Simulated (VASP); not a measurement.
# NdN (Fm-3m) in VASP: further runs

The runs below take NdN through single point, with PBEsol+U.

All numbers are computed with VASP 6.6.1; they aren't measurements. Logs are shortened: lines on timing, memory, paths and dates and some standing lists are left out, and cuts for length are marked.

## 1. The crystal as given

It takes space group Fm-3m (No. 225, cubic). The conventional cell has a = 5.132 Å, b = 5.132 Å, c = 5.132 Å, α = 90.00°, β = 90.00°, γ = 90.00°. Nd (site symmetry m-3m) is surrounded by 6 N at 2.57 Å. N (site symmetry m-3m) is surrounded by 6 Nd at 2.57 Å.

The cell comes from a database or a generator and needn't be the stable form of this composition.

## 2. Single point, PBEsol+U, collinear spin, typed start

Contents of INCAR:

```
SYSTEM = NdN
PREC = Accurate
ENCUT = 520
EDIFF = 1E-6
ISMEAR = 0
SIGMA = 0.05
LREAL = .False.
LASPH = .True.
NELM = 150
ALGO = Normal
ISIF = 2
LWAVE = .False.
LCHARG = .False.
ISPIN = 2
MAGMOM = 3 0
LORBIT = 11
LMAXMIX = 6
LDAU = .True.
LDAUTYPE = 1
LDAUL = 3 -1
LDAUU = 5 0
LDAUJ = 0.7 0
LDAUPRINT = 1
GGA = PS
NBANDS = 20
```

Contents of KPOINTS:

```
regular mesh
0
Gamma
  6 6 6
  0 0 0
```

Contents of POSCAR:

```
NdN
1.0
    0.0000000000      2.5660021500      2.5660021500
    2.5660021500      0.0000000000      2.5660021500
    2.5660021500      2.5660021500      0.0000000000
Nd N
1 1
Direct
    0.5000000000      0.5000000000      0.5000000000
    0.0000000000      0.0000000000      0.0000000000
```

Potentials or basis: VASP PAW PBE potentials, release 64 (Nd, N).

Launch:

```sh
> cat potpaw_PBE.64/Nd/POTCAR potpaw_PBE.64/N/POTCAR > POTCAR
> mpirun -np 1 vasp_std > vasp.out
```

OUTCAR:

```text
SYSTEM = NdN
   PREC = Accurate
   ENCUT = 520
   EDIFF = 1E-6
   ISMEAR = 0
   LREAL = .False.
   LASPH = .True.
   NELM = 150
   ISIF = 2
   ISPIN = 2
   LORBIT = 11
   GGA = PS

 ion  position               nearest neighbor table
   1  0.500  0.500  0.500-   2 2.57   2 2.57   2 2.57   2 2.57   2 2.57   2 2.57
   2  0.000  0.000  0.000-   1 2.57   1 2.57   1 2.57   1 2.57   1 2.57   1 2.57

  LATTYP: Found a face centered cubic cell.
 ALAT       =     5.1320043000

  Lattice vectors:

 A1 = (   0.0000000000,   2.5660021500,   2.5660021500)
 A2 = (   2.5660021500,   0.0000000000,   2.5660021500)
 A3 = (   2.5660021500,   2.5660021500,   0.0000000000)

Analysis of symmetry for initial positions (statically):
=====================================================================
 Subroutine PRICEL returns:
 Original cell was already a primitive cell.

 Routine SETGRP: Setting up the symmetry group for a
 face centered cubic supercell.

 Subroutine GETGRP returns: Found 48 space group operations
 (whereof 48 operations were pure point group operations)
 out of a pool of 48 trial point group operations.

The static configuration has the point symmetry O_h .

Analysis of symmetry for dynamics (positions and initial velocities):
=====================================================================
 Subroutine PRICEL returns:
 Original cell was already a primitive cell.

 Routine SETGRP: Setting up the symmetry group for a
 face centered cubic supercell.

 Subroutine GETGRP returns: Found 48 space group operations
 (whereof 48 operations were pure point group operations)
 out of a pool of 48 trial point group operations.

The dynamic configuration has the point symmetry O_h .

Analysis of structural, dynamic, and magnetic symmetry:
=====================================================================
 Subroutine PRICEL returns:
 Original cell was already a primitive cell.

 Routine SETGRP: Setting up the symmetry group for a
 face centered cubic supercell.

 Subroutine GETGRP returns: Found 48 space group operations
 (whereof 48 operations were pure point group operations)
 out of a pool of 48 trial point group operations.

The overall configuration has the point symmetry O_h .

 Subroutine INISYM returns: Found 48 space group operations
 (whereof 48 operations are pure point group operations),
 and found     1 'primitive' translations

----------------------------------------------------------------------------------------

                                     Primitive cell

  volume of cell :      33.7910

  direct lattice vectors                    reciprocal lattice vectors
     0.000000000  2.566002150  2.566002150    -0.194855643  0.194855643  0.194855643
     2.566002150  0.000000000  2.566002150     0.194855643 -0.194855643  0.194855643
     2.566002150  2.566002150  0.000000000     0.194855643  0.194855643 -0.194855643

  length of vectors
     3.628875042  3.628875042  3.628875042     0.337499875  0.337499875  0.337499875

  position of ions in fractional coordinates (direct lattice)
     0.500000000  0.500000000  0.500000000
     0.000000000  0.000000000  0.000000000

  ion indices of the primitive-cell ions
   primitive index   ion index
                 1           1
                 2           2

----------------------------------------------------------------------------------------

 KPOINTS: regular mesh

Automatic generation of k-mesh.
 Grid dimensions read from file:
 generate k-points for:    6    6    6

 Generating k-lattice:

  Cartesian coordinates                     Fractional coordinates (reciprocal lattice)
[... 50 lines left out ...]
   NELM   =    150;   NELMIN=  2; NELMDL= -5     # of ELM steps
   EDIFF  = 0.1E-05   stopping-criterion for ELM
   LREAL  =      F    real-space projection
[... 7 lines left out ...]
   TEBEG  =    0.0;   TEEND  =   0.0 temperature during run
   PSTRESS=    0.0 pullay stress
   NELECT =      19.0000    total number of electrons
   NUPDOWN=      -1.0000    fix difference up-down
   EMIN   =  10.00;   EMAX   =-10.00  energy-range for DOS
[... 5 lines left out ...]
     AMIX     =   0.40;   BMIX     =  1.00
     AMIX_MAG =   1.60;   BMIX_MAG =  1.00
  volume/ion in A,a.u.               =      16.90       114.02
  Fermi-wavevector in a.u.,A,eV,Ry     =   1.351219  2.553433 24.841412  1.825792
  Thomas-Fermi vector in A             =   2.478659
   LORBIT       =     11    0 simple, 1 ext, 2 COOP (PROOUT), +10 PAW based schemes
 LDA+U is selected, type is set to LDAUTYPE =  1
   angular momentum for each species LDAUL =     3   -1
   U (eV)           for each species LDAUU =   5.0  0.0
   J (eV)           for each species LDAUJ =   0.7  0.0
   GGA     = PS    functional components
   LHFCALC =     F    Hartree Fock is set to
   AEXX    =    0.0000 exact exchange contribution
   IVDW    =     0    specifies the selected vdW correction
   LEPSILON=     F    determine dielectric tensor
   LRPA    =     F    only Hartree local field effects (RPA)
 spin polarized calculation
 Gauss-broadening in eV      SIGMA  =   0.05
  energy-cutoff  :      520.00
  volume of cell :       33.79
 maximum number of plane-waves:       941
   NGX = 13   NGY = 13   NGZ = 13

atom =   1  type =  1  l = 3

 onsite density matrix

spin component  1

  0.3787 -0.0000 -0.4623  0.0000  0.0000 -0.0000  0.0000
 -0.0000  0.0007  0.0000  0.0000 -0.0000 -0.0000 -0.0000
 -0.4623  0.0000  0.6174  0.0000 -0.0000  0.0000 -0.0000
  0.0000  0.0000  0.0000  0.0205 -0.0000  0.0000  0.0000
  0.0000 -0.0000 -0.0000 -0.0000  0.6174 -0.0000  0.4623
 -0.0000 -0.0000  0.0000  0.0000 -0.0000  0.9755  0.0000
  0.0000 -0.0000 -0.0000  0.0000  0.4623  0.0000  0.3787

spin component  2

  0.0110  0.0000  0.0057 -0.0000  0.0000  0.0000 -0.0000
  0.0000  0.0006 -0.0000 -0.0000 -0.0000  0.0000  0.0000
  0.0057 -0.0000  0.0080 -0.0000  0.0000 -0.0000  0.0000
 -0.0000 -0.0000 -0.0000  0.0154  0.0000 -0.0000  0.0000
  0.0000 -0.0000  0.0000  0.0000  0.0080  0.0000 -0.0057
  0.0000  0.0000 -0.0000 -0.0000  0.0000  0.0036 -0.0000
 -0.0000  0.0000  0.0000  0.0000 -0.0057 -0.0000  0.0110

 occupancies and eigenvectors

  o =  0.0006  v =  0.0000  0.0000  0.0000  0.0000  0.0000  0.0000  0.0000  0.0000 -1.0000 -0.0000 -0.0000  0.0000 -0.0000  0.0000      0.0000  0.0000  0.0000  0.0000  0.0000  0.0000  0.0000  0.0000  0.0000  0.0000  0.0000  0.0000  0.0000  0.0000
  o =  0.0007  v =  0.0000  1.0000  0.0000 -0.0000  0.0000  0.0000 -0.0000  0.0000  0.0000  0.0000  0.0000  0.0000  0.0000  0.0000      0.0000  0.0000  0.0000  0.0000  0.0000  0.0000  0.0000  0.0000  0.0000  0.0000  0.0000  0.0000  0.0000  0.0000
  o =  0.0036  v =  0.0000  0.0000  0.0000  0.0000  0.0000  0.0000  0.0000  0.0107  0.0000 -0.0138 -0.0000  0.7904 -0.0000  0.6123      0.0000  0.0000  0.0000  0.0000  0.0000  0.0000  0.0000  0.0000  0.0000  0.0000  0.0000  0.0000  0.0000  0.0000
  o =  0.0036  v =  0.0000  0.0000  0.0000  0.0000  0.0000  0.0000  0.0000  0.6123  0.0000 -0.7904  0.0000 -0.0138 -0.0003 -0.0107      0.0000  0.0000  0.0000  0.0000  0.0000  0.0000  0.0000  0.0000  0.0000  0.0000  0.0000  0.0000  0.0000  0.0000
  o =  0.0036  v =  0.0000  0.0000  0.0000  0.0000  0.0000  0.0000  0.0000 -0.0002  0.0000  0.0002 -0.0000 -0.0000 -1.0000 -0.0000      0.0000  0.0000  0.0000  0.0000  0.0000  0.0000  0.0000  0.0000  0.0000  0.0000  0.0000  0.0000  0.0000  0.0000
  o =  0.0154  v =  0.0000  0.0000  0.0000  0.0000  0.0000  0.0000  0.0000  0.0012 -0.0000  0.0010 -0.0010 -0.6124 -0.0000  0.7906      0.0000  0.0000  0.0000  0.0000  0.0000  0.0000  0.0000  0.0000  0.0000  0.0000  0.0000  0.0000  0.0000  0.0000
  o =  0.0154  v =  0.0000  0.0000  0.0000  0.0000  0.0000  0.0000  0.0000  0.7906 -0.0000  0.6124  0.0006  0.0010 -0.0000 -0.0012      0.0000  0.0000  0.0000  0.0000  0.0000  0.0000  0.0000  0.0000  0.0000  0.0000  0.0000  0.0000  0.0000  0.0000
  o =  0.0154  v =  0.0000  0.0000  0.0000  0.0000  0.0000  0.0000  0.0000 -0.0005  0.0000 -0.0004  1.0000 -0.0006 -0.0000  0.0008      0.0000  0.0000  0.0000  0.0000  0.0000  0.0000  0.0000  0.0000  0.0000  0.0000  0.0000  0.0000  0.0000  0.0000
  o =  0.0205  v =  0.0000 -0.0000 -0.0000 -1.0000 -0.0039  0.0000  0.0050  0.0000  0.0000  0.0000  0.0000  0.0000  0.0000  0.0000      0.0000  0.0000  0.0000  0.0000  0.0000  0.0000  0.0000  0.0000  0.0000  0.0000  0.0000  0.0000  0.0000  0.0000
  o =  0.0205  v = -0.7906  0.0000 -0.6124  0.0000  0.0000 -0.0000  0.0000  0.0000  0.0000  0.0000  0.0000  0.0000  0.0000  0.0000      0.0000  0.0000  0.0000  0.0000  0.0000  0.0000  0.0000  0.0000  0.0000  0.0000  0.0000  0.0000  0.0000  0.0000
  o =  0.0205  v =  0.0000  0.0000 -0.0000  0.0064 -0.6124 -0.0000  0.7906  0.0000  0.0000  0.0000  0.0000  0.0000  0.0000  0.0000      0.0000  0.0000  0.0000  0.0000  0.0000  0.0000  0.0000  0.0000  0.0000  0.0000  0.0000  0.0000  0.0000  0.0000
  o =  0.9755  v =  0.6124  0.0000 -0.7906  0.0000  0.0000 -0.0000  0.0000  0.0000  0.0000  0.0000  0.0000  0.0000  0.0000  0.0000      0.0000  0.0000  0.0000  0.0000  0.0000  0.0000  0.0000  0.0000  0.0000  0.0000  0.0000  0.0000  0.0000  0.0000
  o =  0.9755  v =  0.0000 -0.0000 -0.0000  0.0000 -0.7906  0.0066 -0.6124  0.0000  0.0000  0.0000  0.0000  0.0000  0.0000  0.0000      0.0000  0.0000  0.0000  0.0000  0.0000  0.0000  0.0000  0.0000  0.0000  0.0000  0.0000  0.0000  0.0000  0.0000
  o =  0.9755  v =  0.0000  0.0000  0.0000  0.0000 -0.0052 -1.0000 -0.0040  0.0000  0.0000  0.0000  0.0000  0.0000  0.0000  0.0000      0.0000  0.0000  0.0000  0.0000  0.0000  0.0000  0.0000  0.0000  0.0000  0.0000  0.0000  0.0000  0.0000  0.0000

 number of electron      18.9999994 magnetization       2.9991946

 Free energy of the ion-electron system (eV)
  ---------------------------------------------------
  ext. energy  EPLUGINS =         0.00000000
  ---------------------------------------------------
  free energy    TOTEN  =       -18.41102811 eV

  energy without entropy =      -18.41063599  energy(sigma->0) =      -18.41083205

 E-fermi :   5.0146     XC(G=0): -11.4289

 val. band max:        4.7693935700   @ k =   0.5000   0.5000   0.0000
 cond. band min:       5.0145936353   @ k =   0.5000   0.5000   0.0000
 fundamental gap:      0.2452000653
 Fermi energy:         5.0145862046

 spin component 1

 k-point     1 :       0.0000    0.0000    0.0000
  band No.  band energies     occupation
      1     -31.5350      1.00000
      2     -12.0325      1.00000
      3     -12.0325      1.00000
      4     -12.0325      1.00000
      5      -7.2032      1.00000
      6       2.4147      1.00000
[... 344 lines left out ...]
      6       1.9612      1.00000
[... 12 lines left out ...]
     19      12.9159      0.00000
     20      13.5718      0.00000
 Fermi energy:         5.0145862046

 spin component 2

 k-point     1 :       0.0000    0.0000    0.0000
  band No.  band energies     occupation
      1     -30.1911      1.00000
      2     -11.0024      1.00000
      3     -11.0024      1.00000
      4     -11.0024      1.00000
      5      -7.2593      1.00000
      6       4.5911      1.00000
[... 357 lines left out ...]
     19      13.6141      0.00000
     20      14.0426      0.00000

------------------------ aborting loop because EDIFF is reached ----------------------------------------

  FORCE on cell =-STRESS in cart. coord.  units (eV):
  Direction    XX          YY          ZZ          XY          YZ          ZX
  --------------------------------------------------------------------------------------
  -------------------------------------------------------------------------------------
  Total       -0.7891511     -0.7891511     -0.7891511      0.0000000      0.0000000     -0.0000000
  in kB      -37.4170629    -37.4170629    -37.4170629      0.0000000      0.0000000     -0.0000000
  external PRESSURE =     -37.4170629 kB  Pullay stress =       0.0000000 kB

 VOLUME and BASIS-vectors are now :
 -----------------------------------------------------------------------------
  energy-cutoff  :      520.00
  volume of cell :       33.79
      direct lattice vectors                 reciprocal lattice vectors
     0.000000000  2.566002150  2.566002150    -0.194855643  0.194855643  0.194855643
     2.566002150  0.000000000  2.566002150     0.194855643 -0.194855643  0.194855643
     2.566002150  2.566002150  0.000000000     0.194855643  0.194855643 -0.194855643

 POSITION                                       TOTAL-FORCE (eV/Angst)
 -----------------------------------------------------------------------------------
      2.56600      2.56600      2.56600        -0.000000     -0.000000      0.000000
      0.00000      0.00000      0.00000         0.000000      0.000000     -0.000000
 -----------------------------------------------------------------------------------
    total drift:                                0.000000      0.000000      0.000000

  FREE ENERGIE OF THE ION-ELECTRON SYSTEM (eV)
  ---------------------------------------------------
  free  energy   TOTEN  =       -18.4110281084 eV

  energy  without entropy=      -18.4106359902  energy(sigma->0) =      -18.41083205

 total charge

# of ion       s       p       d       f       tot
--------------------------------------------------
    1        1.978   5.405   0.566   3.041  10.990
    2        1.249   2.344   0.000   0.000   3.593
--------------------------------------------------
tot          3.227   7.749   0.566   3.041  14.583

 magnetization (x)

# of ion       s       p       d       f       tot
--------------------------------------------------
    1       -0.010  -0.112   0.048   2.930   2.856
    2       -0.006  -0.076   0.000   0.000  -0.082
--------------------------------------------------
tot         -0.016  -0.188   0.048   2.930   2.773
```

It took 86 s on 1 thread of AMD EPYC 9R45 (Zen 5), shared host; peak memory 0.16 GiB.

What came out:

| Quantity | Value |
| --- | --- |
| Free energy | -18.4110 eV |
| Pressure | -3.7 GPa |
| Band gap on the k mesh | none (metal or under the smearing width) |
| Net moment | 3.00 μB per cell |
| Site moments | Nd +2.86; N -0.08 μB |
| Valence electrons inside the program's atomic spheres | Nd 10.99; N 3.59 |

Levels at points of the mesh, in eV from the Fermi level:
Spin up:
```csv
k point,band 7,band 8,band 9,band 10,band 11,band 12,band 13,band 14,band 15,band 16
"(0.00, 0.00, 0.00)",-2.60,-2.60,-0.45,-0.45,-0.45,2.65,2.65,2.65,3.15,3.50
"(0.50, 0.00, 0.00)",-2.80,-2.80,-2.59,-2.22,-2.22,2.51,2.75,2.75,3.67,5.12
"(0.50, 0.50, 0.00)",-2.87,-2.80,-0.49,-0.25,0.00,0.00,2.61,3.06,3.06,3.83
```
Spin down:
```
           k point  band 5  band 6  band 7  band 8  band 9  band 10  band 11  band 12
(0.00, 0.00, 0.00)  -12.27   -0.42   -0.42   -0.42    3.13     3.13     3.13     3.30
(0.50, 0.00, 0.00)  -10.35   -3.47   -2.20   -2.20    3.32     3.76     3.76     3.99
(0.50, 0.50, 0.00)  -12.26   -0.38   -0.25   -0.25    0.13     3.59     3.98     3.98
```

Eigenvalues of the final occupation matrices:
```csv
site,spin,trace,eigenvalues
site 1 f,1,2.99,0.00 0.02 0.02 0.02 0.98 0.98 0.98
site 1 f,2,0.06,0.00 0.00 0.00 0.00 0.02 0.02 0.02
```

Caveat: the magnetic or orbital state may not be the lowest; the PAW data sets were made with another functional, which shifts forces and pressure a little; spin-orbit coupling is left out, which moves the levels of the heavy elements.

[end of part 1 of 2]
